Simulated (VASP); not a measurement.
Data:

```cif
data_F8Pb4
_chemical_formula_sum 'Pb4 F8'
_space_group_name_H-M_alt 'Fm-3m'
_space_group_IT_number 225
_space_group_name_Hall '-F 4 2 3'
_cell_length_a 5.89491
_cell_length_b 5.89491
_cell_length_c 5.89491
_cell_angle_alpha 90.000
_cell_angle_beta 90.000
_cell_angle_gamma 90.000
loop_
_atom_site_label
_atom_site_type_symbol
_atom_site_symmetry_multiplicity
_atom_site_Wyckoff_symbol
_atom_site_fract_x
_atom_site_fract_y
_atom_site_fract_z
_atom_site_occupancy
Pb1 Pb 4 a 0.00000 0.00000 0.00000 1
F1 F 8 c 0.25000 0.25000 0.25000 1
```
(The calculation used a cell of 3 atoms; values per cell refer to that cell.)

Calculation: PBEsol GGA, VASP's PBE PAW potentials (set 64) (plane waves; VASP 6.6.1). Numerical set-up: 600 eV cut-off, 6×6×6 Γ-centred mesh, Gaussian smearing of 0.050 eV, potentials Pb_d F.

Each relaxation starts from this cell; other phases were not tried.

Task: The cell is relaxed at 2 GPa. What happens?

Result: The volume per atom goes from 17.07 to 16.64 Å³ (-2.5 %), and the cell becomes a = b = c = 5.845 Å, α = β = γ = 90.00°, space group Fm-3m. The gap on the mesh goes from 4.32 to 4.32 eV.

Task: The cell is relaxed at 15 GPa. What happens?

Result: The volume per atom goes from 17.07 to 14.83 Å³ (-13.1 %), and the cell becomes a = b = c = 5.6254 Å, α = β = γ = 90.00°, space group Fm-3m. The gap on the mesh goes from 4.32 to 4.25 eV.

Failed runs are left out, and for metals the shear rows, which the mesh's noise covers.

The compound is PbF2 in the fluorite structure, the β form.
